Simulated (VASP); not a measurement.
# LiBiSe2 (P1) in VASP: single point with PBEsol

Aim: the single point of LiBiSe2 with PBEsol.

Everything below comes from runs of VASP 6.6.1. Logs are shortened: lines on timing, memory, paths and dates and some standing lists are left out, and cuts for length are marked.

## 1. The cell of the first run

The typed cell holds 8 atoms: a = 4.056 Å, b = 4.058 Å, c = 11.973 Å, α = 89.98°, β = 88.49°, γ = 90.00°.

## 2. Single point, PBEsol

File INCAR:

```
SYSTEM = LiBiSe2
PREC = Accurate ; ENCUT = 520
EDIFF = 1E-6 ; ISMEAR = -1
SIGMA = 0.05 ; LREAL = .False.
LASPH = .True. ; NELM = 80
ALGO = Normal ; ISIF = 2
LWAVE = .False. ; LCHARG = .False.
GGA = PS ; NBANDS = 40
```

File KPOINTS:

```
Automatic mesh
0
Gamma
  4 4 2
  0 0 0
```

File POSCAR:

```
LiBiSe2
1.0
    4.0557371767      0.0000736030      0.0528188656
    0.0001842947      4.0584356192      0.0003278093
    0.1591982430      0.0029262242     11.9716290253
Li Se Bi
2 4 2
Direct
    0.4503266994     -0.0035735256      0.8896299099
    0.0388612346      0.4975399858      0.1139507610
    0.5400395494     -0.0026872307      0.1183992428
    0.0027509102      0.4968771695      0.3830556516
    0.4869094972     -0.0033679936      0.6202622719
   -0.0509084286      0.4961835709      0.8849471477
    0.5013399557     -0.0032318090      0.3371421220
   -0.0121665867      0.4967623148      0.6662336750
```

Potentials or basis: VASP PAW PBE potentials, release 64 (Li_sv, Se, Bi_d).

Launch:

```console
$ cat potpaw_PBE.64/Li_sv/POTCAR potpaw_PBE.64/Se/POTCAR potpaw_PBE.64/Bi_d/POTCAR > POTCAR
$ mpirun -np 1 vasp_std > vasp.out
```

OUTCAR:

```text
SYSTEM = LiBiSe2
   PREC = Accurate
   ENCUT = 520
   EDIFF = 1E-6
   ISMEAR = -1
   LREAL = .False.
   LASPH = .True.
   NELM = 80
   ISIF = 2
   GGA = PS

 ion  position               nearest neighbor table
   1  0.450  0.996  0.890-
   2  0.039  0.498  0.114-
   3  0.540  0.997  0.118-   7 2.62
   4  0.003  0.497  0.383-   7 2.91   7 2.91   7 2.93   7 2.94
   5  0.487  0.997  0.620-   8 2.91   8 2.91   8 2.93   8 2.93
   6  0.949  0.496  0.885-   8 2.62
   7  0.501  0.997  0.337-   3 2.62   4 2.91   4 2.91   4 2.93   4 2.94
   8  0.988  0.497  0.666-   6 2.62   5 2.91   5 2.91   5 2.93   5 2.93

  LATTYP: Found a triclinic cell.
 ALAT       =    11.9726878420
 B/A-ratio  =     0.3387778211
 C/A-ratio  =     0.3389744801
 COS(alpha) =     0.0000646046
 COS(beta)  =     0.0003257773
 COS(gamma) =     0.0263166516

  Lattice vectors:

 A1 = (   0.1591982430,   0.0029262242,  11.9716290253)
 A2 = (   4.0557371767,   0.0000736030,   0.0528188656)
 A3 = (   0.0001842947,   4.0584356192,   0.0003278093)

Analysis of symmetry for initial positions (statically):
=====================================================================
 Subroutine PRICEL returns:
 Original cell was already a primitive cell.

 Routine SETGRP: Setting up the symmetry group for a
 triclinic supercell.

 Subroutine GETGRP returns: Found  1 space group operations
 (whereof  1 operations were pure point group operations)
 out of a pool of  2 trial point group operations.

The static configuration has the point symmetry C_1 .

Analysis of symmetry for dynamics (positions and initial velocities):
=====================================================================
 Subroutine PRICEL returns:
 Original cell was already a primitive cell.

 Routine SETGRP: Setting up the symmetry group for a
 triclinic supercell.

 Subroutine GETGRP returns: Found  1 space group operations
 (whereof  1 operations were pure point group operations)
 out of a pool of  2 trial point group operations.

The dynamic configuration has the point symmetry C_1 .

 Subroutine INISYM returns: Found  1 space group operations
 (whereof  1 operations are pure point group operations),
 and found     1 'primitive' translations

----------------------------------------------------------------------------------------

                                     Primitive cell

  volume of cell :     197.0183

  direct lattice vectors                    reciprocal lattice vectors
[... 98 lines left out ...]
   IBRION =     -1    ionic relax: 0-MD 1-quasi-New 2-CG
   NFREE  =      0    steps in history (QN), initial steepest desc. (CG)
   ISIF   =      2    stress and relaxation
   ISYM   =      2    0-nonsym 1-usesym 2-fastsym
   POTIM  = 0.5000    time-step for ionic-motion
   TEBEG  =    0.0;   TEEND  =   0.0 temperature during run
   PSTRESS=    0.0 pullay stress
   NELECT =      60.0000    total number of electrons
   NUPDOWN=      -1.0000    fix difference up-down
   EMIN   =  10.00;   EMAX   =-10.00  energy-range for DOS
   EFERMI =   0.00;   METHOD = LEGACY
   ISMEAR =    -1;   SIGMA  =   0.05  broadening in eV -4-tet -1-fermi 0-gaus
   EFERMI_NEDOS =   21; number of points for ismear=-14 and -15
   IALGO  =     38    algorithm
   IMIX   =      4    mixing-type and parameters
     AMIX     =   0.40;   BMIX     =  1.00
     AMIX_MAG =   1.60;   BMIX_MAG =  1.00
  volume/ion in A,a.u.               =      24.63       166.19
  Fermi-wavevector in a.u.,A,eV,Ry     =   1.101429  2.081399 16.505845  1.213145
  Thomas-Fermi vector in A             =   2.237856
   LORBIT       =      0    0 simple, 1 ext, 2 COOP (PROOUT), +10 PAW based schemes
   GGA     = PS    functional components
   LHFCALC =     F    Hartree Fock is set to
   AEXX    =    0.0000 exact exchange contribution
   IVDW    =     0    specifies the selected vdW correction
   LEPSILON=     F    determine dielectric tensor
   LRPA    =     F    only Hartree local field effects (RPA)
 non-spin polarized calculation
  energy-cutoff  :      520.00
  volume of cell :      197.02
 maximum number of plane-waves:      5329
   NGX = 15   NGY = 15   NGZ = 45

 number of electron      60.0000007 magnetization

 Free energy of the ion-electron system (eV)
  ---------------------------------------------------
  ext. energy  EPLUGINS =         0.00000000
  ---------------------------------------------------
  free energy    TOTEN  =       -33.02060430 eV

  energy without entropy =      -33.02027186  energy(sigma->0) =      -33.02043808

 E-fermi :   3.9302     XC(G=0):  -9.3168

 val. band max:        3.5794579551   @ k =   0.2500  -0.0000  -0.0000
 cond. band min:       4.2312966819   @ k =   0.5000  -0.0000  -0.0000
 fundamental gap:      0.6518387267
 Fermi energy:         3.9301595598

 k-point     1 :       0.0000    0.0000    0.0000
  band No.  band energies     occupation
      1     -41.2580      2.00000
      2     -41.2568      2.00000
      3     -19.2435      2.00000
      4     -19.2425      2.00000
      5     -19.2172      2.00000
      6     -19.2163      2.00000
[... 849 lines left out ...]
     39      10.8936      0.00000
     40      10.9091      0.00000

------------------------ aborting loop because EDIFF is reached ----------------------------------------

  FORCE on cell =-STRESS in cart. coord.  units (eV):
  Direction    XX          YY          ZZ          XY          YZ          ZX
  --------------------------------------------------------------------------------------
  -------------------------------------------------------------------------------------
  Total        0.0265574      0.0251584      0.0757799     -0.0028316      0.0008883     -0.0054094
  in kB        0.2159682      0.2045911      0.6162516     -0.0230269      0.0072239     -0.0439896
  external PRESSURE =       0.3456036 kB  Pullay stress =       0.0000000 kB

 VOLUME and BASIS-vectors are now :
 -----------------------------------------------------------------------------
  energy-cutoff  :      520.00
  volume of cell :      197.02
      direct lattice vectors                 reciprocal lattice vectors
     4.055737177  0.000073603  0.052818866     0.246607009 -0.000010934 -0.003279367
     0.000184295  4.058435619  0.000327809    -0.000003688  0.246400366 -0.000060179
     0.159198243  0.002926224 11.971629025    -0.001088031 -0.000006699  0.083545291

 POSITION                                       TOTAL-FORCE (eV/Angst)
 -----------------------------------------------------------------------------------
      1.96822      4.04657     10.67443         0.000052     -0.000416     -0.002849
      0.17584      2.01957      1.36639        -0.000146     -0.000357      0.000594
      2.20929      4.04792      1.44628         0.002620      0.000283     -0.009541
      0.07223      2.01767      4.58611        -0.002602     -0.000454      0.001098
      2.07371      4.04662      7.45159         0.000444      0.000630     -0.002189
      3.99024      2.01639     10.64455        -0.001828      0.000344      0.012949
      2.08716      4.04634      4.06295        -0.000061      0.000563      0.011340
      4.11255      2.01810      8.02824         0.001520     -0.000593     -0.011402
 -----------------------------------------------------------------------------------
    total drift:                               -0.000055     -0.000330      0.001425

  FREE ENERGIE OF THE ION-ELECTRON SYSTEM (eV)
  ---------------------------------------------------
  free  energy   TOTEN  =       -33.0206042952 eV

  energy  without entropy=      -33.0202718558  energy(sigma->0) =      -33.02043808
```

OSZICAR:

```text
N       E                     dE             d eps       ncg     rms          rms(c)
DAV:   1     0.573166902048E+03    0.57317E+03   -0.27363E+04  1600   0.152E+03
DAV:   2     0.437935329146E+02   -0.52937E+03   -0.50830E+03  1632   0.400E+02
DAV:   3    -0.292700532622E+02   -0.73064E+02   -0.71170E+02  2272   0.152E+02
DAV:   4    -0.343171202975E+02   -0.50471E+01   -0.50018E+01  2352   0.368E+01
DAV:   5    -0.348489454646E+02   -0.53183E+00   -0.53100E+00  2760   0.811E+00    0.607E+00
DAV:   6    -0.330734059728E+02    0.17755E+01   -0.23794E+00  2256   0.103E+01    0.348E+00
DAV:   7    -0.330544227480E+02    0.18983E-01   -0.16353E+00  2208   0.451E+00    0.191E+00
DAV:   8    -0.330546848825E+02   -0.26213E-03   -0.39629E-01  1872   0.370E+00    0.916E-01
DAV:   9    -0.330196654642E+02    0.35019E-01   -0.10232E-01  1976   0.194E+00    0.179E-01
DAV:  10    -0.330206840965E+02   -0.10186E-02   -0.15583E-02  2168   0.508E-01    0.117E-01
DAV:  11    -0.330205733164E+02    0.11078E-03   -0.13063E-03  2424   0.168E-01    0.651E-02
DAV:  12    -0.330206056185E+02   -0.32302E-04   -0.26519E-04  2168   0.103E-01    0.294E-02
DAV:  13    -0.330206063616E+02   -0.74310E-06   -0.58027E-05  1896   0.379E-02    0.225E-02
DAV:  14    -0.330206049100E+02    0.14516E-05   -0.10087E-05  1856   0.175E-02    0.123E-02
DAV:  15    -0.330206042952E+02    0.61482E-06   -0.31136E-06  1568   0.892E-03
   1 F= -.33020604E+02 E0= -.33020438E+02  d E =-.332439E-03
```

stdout:

```text
POSCAR found type information on POSCAR LiSeBi
 POSCAR found :  3 types and       8 ions
 scaLAPACK will be used
 -----------------------------------------------------------------------------
|                                                                             |
|                                                                             |
|     You enforced a specific xc type in the INCAR file but a different       |
|     I HOPE YOU KNOW WHAT YOU ARE DOING!                                     |
|                                                                             |
 -----------------------------------------------------------------------------

 LDA part: xc-table for (Slater+PW92), standard interpolation
 POSCAR, INCAR and KPOINTS ok, starting setup
 FFT: planning ... GRIDC
 FFT: planning ... GRID_SOFT
 FFT: planning ... GRID
 WAVECAR not read
 entering main loop
```

It took 89 s on 1 thread of Intel Xeon 6975P-C (Granite Rapids), shared host; peak memory 0.34 GiB.

Results:

* Free energy: -33.0206 eV
* Largest force: 0.013 eV/Å
* Band gap on the k mesh: 0.65 eV (least direct gap 0.67 eV)

Forces on the atoms (eV/Å):
```
Li   0.000  0.000 -0.003
Li   0.000  0.000  0.001
Se   0.003  0.000 -0.010
Se  -0.003  0.000  0.001
Se   0.000  0.001 -0.002
Se  -0.002  0.000  0.013
Bi   0.000  0.001  0.011
Bi   0.002 -0.001 -0.011
```

Caveat: the cutoff is under 1.25 times the usual one of these potentials, so pressure, stress and relaxed cells hold a basis-set (Pulay) error; the PAW data sets were made with another functional, which shifts forces and pressure a little; spin-orbit coupling is left out, which moves the levels of the heavy elements. A k mesh can miss the band edges.
